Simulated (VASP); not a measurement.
A convergence study with VASP on PbI₂ (space group no. 164 when undisturbed): one setting is varied, all else stays as given below, so the limit is that of these other settings. One atom is moved off its site, so that forces are finite.

```yaml
crystal:
  lattice:
    - [2.29140, -3.96882, 0.00000]
    - [2.29140, 3.96882, 0.00000]
    - [0.00000, 0.00000, 7.01490]
  atoms:
    - { symbol: Pb, position: [0.00000, 0.00000, 0.00713] }
    - { symbol: I, position: [0.33333, 0.66667, 0.26800] }
    - { symbol: I, position: [0.66667, 0.33333, 0.73200] }
```

Calculation: PBE GGA, VASP's PBE PAW potentials (set 64) (plane waves; VASP 6.6.1). The tightest run used: 720 eV cut-off, 6×6×4 Γ-centred mesh, Fermi-Dirac smearing of 0.010 eV, potentials Pb_d I.

Unless said otherwise, spin-orbit coupling is left out, though it shifts the bands of the heavy elements here. Gaps are read on the run's mesh, which can miss a band edge.

**Question.** The settings run are ENCUT = 105; ENCUT = 120; ENCUT = 135; ENCUT = 150; ENCUT = 165; ENCUT = 180; ENCUT = 210; ENCUT = 240; ENCUT = 270; ENCUT = 330; ENCUT = 360; ENCUT = 405; ENCUT = 450; ENCUT = 525; ENCUT = 600; ENCUT = 720. From which on does the stress (every component) stay within 0.5 GPa of the tightest run?

**Answer.** From ENCUT = 240 on: it is off by 0.21 there and by no more than 0.5 in any finer run, while ENCUT = 210 is off by 2.95.
| setting | E (eV/atom) | pressure (GPa) | largest force (eV/Å) | gap on the mesh (eV) | plane waves | difference judged (GPa) |
|---|---|---|---|---|---|---|
| ENCUT = 105 | 29.3935 | -578.26 | 1.513 | 1.764 | 324 | 579.45 |
| ENCUT = 120 | 10.1768 | -310.68 | 0.770 | 2.134 | 391 | 312.31 |
| ENCUT = 135 | 2.0433 | -155.78 | 0.324 | 2.246 | 482 | 157.06 |
| ENCUT = 150 | -1.0173 | -75.51 | 0.251 | 2.251 | 542 | 76.93 |
| ENCUT = 165 | -2.2142 | -35.63 | 0.257 | 2.246 | 626 | 36.77 |
| ENCUT = 180 | -2.6511 | -16.14 | 0.260 | 2.235 | 711 | 17.21 |
| ENCUT = 210 | -2.8439 | -1.87 | 0.257 | 2.221 | 911 | 2.95 |
| ENCUT = 240 | -2.8548 | 0.86 | 0.257 | 2.218 | 1091 | 0.21 |
| ENCUT = 270 | -2.8551 | 1.03 | 0.256 | 2.218 | 1312 | 0.03 |
| ENCUT = 330 | -2.8552 | 0.87 | 0.257 | 2.219 | 1758 | 0.19 |
| ENCUT = 360 | -2.8554 | 0.95 | 0.257 | 2.219 | 1995 | 0.12 |
| ENCUT = 405 | -2.8560 | 1.05 | 0.257 | 2.219 | 2387 | 0.02 |
| ENCUT = 450 | -2.8561 | 1.07 | 0.256 | 2.219 | 2793 | 0.00 |
| ENCUT = 525 | -2.8560 | 1.05 | 0.257 | 2.219 | 3537 | 0.02 |
| ENCUT = 600 | -2.8560 | 1.06 | 0.256 | 2.219 | 4284 | 0.00 |
| ENCUT = 720 | -2.8560 | 1.07 | 0.256 | 2.219 | 5631 | 0.00 |

Left out are rungs that failed or repeat a setting and relaxations that didn't move; long series are thinned to 24 rows.

The structure is a typed PbI2 crystal (space group no. 164). The cell was not relaxed at this level, it is distorted from the ideal structure.
